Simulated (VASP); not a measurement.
The cell holds one Bi$_{2}$Se$_{3}$ (tetradymite) monolayer, with vacuum along c. Ionisation potential and electron affinity count from the cell's own band edges, surface states included. HSE06 is taken at the same geometry.

Consider the following.

```yaml
crystal:
  lattice:
    - [4.18965, 0.00000, 0.00000]
    - [-2.09483, 3.62835, 0.00000]
    - [0.00000, 0.00000, 24.57599]
  atoms:
    - { symbol: Bi, position: [0.33333, 0.66667, 0.42072] }
    - { symbol: Bi, position: [0.00000, 0.00000, 0.57928] }
    - { symbol: Se, position: [0.00000, 0.00000, 0.35723] }
    - { symbol: Se, position: [0.66667, 0.33333, 0.50000] }
    - { symbol: Se, position: [0.33333, 0.66667, 0.64277] }
```

Computed with PBE GGA, VASP's PBE PAW potentials (set 64) (plane waves; VASP 6.6.1). Settings: 400 eV cut-off, 12×12×1 Γ-centred mesh, Gaussian smearing of 0.050 eV, potentials Bi_d Se.

### Question
Predict its energy to cut it from the bulk, per area, ionisation potential, electron affinity, ionisation potential (HSE06), electron affinity (HSE06), HSE06 gap on the mesh.

### Answer

```
Quantity                                       Value
----------------------------------------  ----------
energy to cut it from the bulk, per area  0.7 meV/Å²
ionisation potential                         6.01 eV
electron affinity                            5.16 eV
ionisation potential (HSE06)                 6.46 eV
electron affinity (HSE06)                    5.05 eV
HSE06 gap on the mesh                        1.42 eV
```

The cell is a sheet with vacuum, built from Bi2Se3 (tetradymite).
